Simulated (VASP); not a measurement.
Computed with PBE GGA, VASP's PBE PAW potentials (set 64) (plane waves; VASP 6.6.1).

VASP ran on this input.

### POSCAR
```
MgSe
1.0
  0.0000000000   2.7518329873   2.7518329873
  2.7518329873   0.0000000000   2.7518329873
  2.7518329873   2.7518329873   0.0000000000
Mg Se
1 1
Direct
 -0.0181697073   0.0181697073  -0.0181697073
  0.5000000000   0.5000000000   0.5000000000
```

**INCAR**
```
SYSTEM = MgSe
PREC = Accurate
ENCUT = 480
EDIFF = 1E-7
NELM = 100
ALGO = Normal
LREAL = .FALSE.
LASPH = .TRUE.
ISMEAR = 0
SIGMA = 0.05
GGA = PE
LMAXMIX = 4
LWAVE = .FALSE.
LCHARG = .FALSE.
ISIF = 2
```

File KPOINTS:
```
Automatic
0
G
8 8 8
0 0 0
```

POTCAR, in this order: Mg Se (PBE.64 set). Program: vasp_std.

Output

### OSZICAR
```
       N       E                     dE             d eps       ncg     rms          rms(c)
DAV:   1     0.232653105455E+02    0.23265E+02   -0.33561E+03   968   0.745E+02
DAV:   2    -0.683023896356E+01   -0.30096E+02   -0.28883E+02  1264   0.976E+01
DAV:   3    -0.778997402586E+01   -0.95974E+00   -0.95974E+00  1128   0.246E+01
DAV:   4    -0.779336941563E+01   -0.33954E-02   -0.33954E-02  1504   0.168E+00
DAV:   5    -0.779337193341E+01   -0.25178E-05   -0.25178E-05  1152   0.348E-02    0.295E+00
DAV:   6    -0.752456010757E+01    0.26881E+00   -0.57295E-01  1016   0.352E+00    0.187E+00
DAV:   7    -0.748026478989E+01    0.44295E-01   -0.23587E-01  1184   0.242E+00    0.933E-01
DAV:   8    -0.747968544527E+01    0.57934E-03   -0.96374E-03  1048   0.714E-01    0.204E-01
DAV:   9    -0.747964839220E+01    0.37053E-04   -0.13402E-04  1392   0.867E-02    0.122E-01
DAV:  10    -0.747966866111E+01   -0.20269E-04   -0.17095E-04  1152   0.737E-02    0.266E-02
DAV:  11    -0.747966343392E+01    0.52272E-05   -0.22677E-05  1128   0.237E-02    0.921E-03
DAV:  12    -0.747966354916E+01   -0.11524E-06   -0.76684E-07  1320   0.614E-03    0.273E-03
DAV:  13    -0.747966350894E+01    0.40223E-07   -0.28612E-07  1072   0.275E-03
   1 F= -.74796635E+01 E0= -.74796635E+01  d E =-.440630E-11
```

**OUTCAR**
```
------------------------ aborting loop because EDIFF is reached ----------------------------------------
  FORCE on cell =-STRESS in cart. coord.  units (eV):
  Direction    XX          YY          ZZ          XY          YZ          ZX
  --------------------------------------------------------------------------------------
  Total       -0.0084465      0.2244469     -0.0084465     -0.0000000      0.0000000      0.0000000
  in kB       -0.3247061      8.6283560     -0.3247061     -0.0000000      0.0000000      0.0000000
  external PRESSURE =       2.6596479 kB  Pullay stress =       0.0000000 kB
  volume of cell :       41.68
      direct lattice vectors                 reciprocal lattice vectors
     0.000000000  2.751832987  2.751832987    -0.181697073  0.181697073  0.181697073
     2.751832987  0.000000000  2.751832987     0.181697073 -0.181697073  0.181697073
     2.751832987  2.751832987  0.000000000     0.181697073  0.181697073 -0.181697073
 POSITION                                       TOTAL-FORCE (eV/Angst)
 -----------------------------------------------------------------------------------
      2.75183      5.40367      2.75183         0.000000      0.220542      0.000000
      2.75183      2.75183      2.75183         0.000000     -0.220542      0.000000
 -----------------------------------------------------------------------------------
    total drift:                                0.000000     -0.000123      0.000000
  FREE ENERGIE OF THE ION-ELECTRON SYSTEM (eV)
  ---------------------------------------------------
  free  energy   TOTEN  =        -7.4796635089 eV

  energy  without entropy=       -7.4796635089  energy(sigma->0) =       -7.47966351
```
(Selected blocks of OUTCAR.)

The compound is MgSe in the rock salt structure. This cell was strained or had an atom moved on purpose.
